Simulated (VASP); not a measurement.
```
NbN
1.0
    0.00000     2.16406     2.16406
    2.16406     0.00000     2.16406
    2.16406     2.16406     0.00000
Nb N
1 1
Direct
  0.00000   0.00000   0.00000
  0.50000   0.50000   0.50000
```

Calculation: TPSS meta-GGA, VASP's PBE PAW potentials (set 64) (plane waves; VASP). Run with 520 eV cut-off, 14×14×14 Γ-centred mesh, first-order Methfessel-Paxton smearing of 0.10 eV, potentials Nb_sv N.

### Question
The job: NbN (rock salt), 2 atoms, TPSS, static run, 520 eV, 14×14×14 Γ-centred mesh. Roughly how much core time does it take on a busy server core?

### Answer
About 3 core-minutes (one run on a shared machine, a rough figure). It had 104 irreducible k-points, 13 bands, up to 568 plane waves and 18 electronic steps.

The compound is NbN in the rock salt structure, the cubic δ form, which competes with hexagonal ones. This cell is one point of a volume scan, at 0.94 of the reference volume.
